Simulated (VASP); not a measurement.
```
CELL_PARAMETERS angstrom
      0.00000     2.96865     2.96865
      2.96865     0.00000     2.96865
      2.96865     2.96865     0.00000
ATOMIC_POSITIONS crystal
  Hg 0.00000 0.00000 0.00000
  S  0.25000 0.25000 0.25000
```

Method: r2SCAN meta-GGA, VASP's PBE PAW potentials (set 64) (plane waves; VASP). Numerical set-up: 520 eV cut-off, 10×10×10 Γ-centred mesh, first-order Methfessel-Paxton smearing of 0.10 eV, potentials Hg S.

Unless said otherwise, spin-orbit coupling is left out, though it shifts the bands of the heavy elements here.

Problem. What does the run give for the energy per atom (σ→0), band gap (on the k-mesh) with the smallest direct gap where there is one?

Solution. 
```json
{
  "band gap (on the k-mesh)": "none (metal, semimetal or under 0.01 eV)",
  "energy per atom (σ→0)": "-28.871 eV/atom"
}
```

Only differences to runs with the same potentials and settings are physical.

The compound is HgS in the zinc blende structure, metacinnabar; cinnabar is the stable form. It was relaxed first. The start is the result of an earlier pass.
